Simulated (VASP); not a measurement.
A 71-atom supercell of GaN (wurtzite) holds N vacancy in charge state +0. It is relaxed twice, with the total moment held at 1 and at 3 μB. These are HSE06 screened hybrid, VASP's PBE PAW potentials (set 64) (plane waves; VASP) values and carry that method's errors. Numerical set-up: PREC = Normal, LREAL = Auto, ISYM = 0, EDIFF = 1E-5, 400 eV cut-off, 1×1×1 Γ-centred mesh, Gaussian smearing of 0.050 eV, potentials Ga N.

The supercell is sampled at Γ alone, which is coarse: total energies, pressure and levels can be off, energies of defects by several tenths of an eV.

Problem. Which spin state lies lower, and by how much?

Solution. The state with 1 μB lies lower, by 3.31 eV.

The cell is a supercell with a defect, built from GaN (wurtzite). The cell's shape and the atomic positions of each spin state come from PBE relaxations; the HSE06 energies are single points at these geometries.
